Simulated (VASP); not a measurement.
Runs of VASP 6.6.1 on TeWSe. The cell holds a slab with vacuum, 3 atoms: a = 3.338 Å, b = 3.338 Å, c = 32.000 Å, α = 90.00°, β = 90.00°, γ = 120.00°. The cell was built by a generator and needn't be a form met in nature.

```csv
cell,k mesh,smearing,gap on the mesh (eV),largest force (eV/Å)
"P3m1, 102.94 Å³/atom",6 × 6 × 1,gaussian 0.1 eV,0.30,0.04
"P3m1, 144.04 Å³/atom",6 × 6 × 1,gaussian 0.1 eV,none,2.21
"P3m1, 103.13 Å³/atom",12 × 12 × 1,gaussian 0.01 eV,(a),0.04
"P3m1, 102.94 Å³/atom",12 × 12 × 1,gaussian 0.01 eV,0.18,(b)
```

Alike in all rows: task single point; level PBE+D3(BJ); potentials or basis VASP PAW PBE potentials, release 64 (W_sv, Se, Te); no spin polarisation; cutoff (eV) 520.

Task: Estimate the missing entries.

Result: (a) 0.17; (b) 0.02.

Caveats: spin-orbit coupling is left out, which moves the levels of the heavy elements (some runs).

A k mesh can miss the band edges, and the runs leave out spin-orbit coupling on Se, Te, W.

A gap of «none» marks a metal or a gap under the smearing width.

Time and hardware: 4 timed runs behind this (PBE+D3(BJ) single point; inputs of 3 atoms) took 3 to 8.1 min of wall time each, on one MPI rank of Intel Xeon Platinum 8259CL (Skylake/Cascade Lake). Launch command: `mpirun -np 1 vasp_std > vasp.out`. The hosts were shared, so the times are rough.
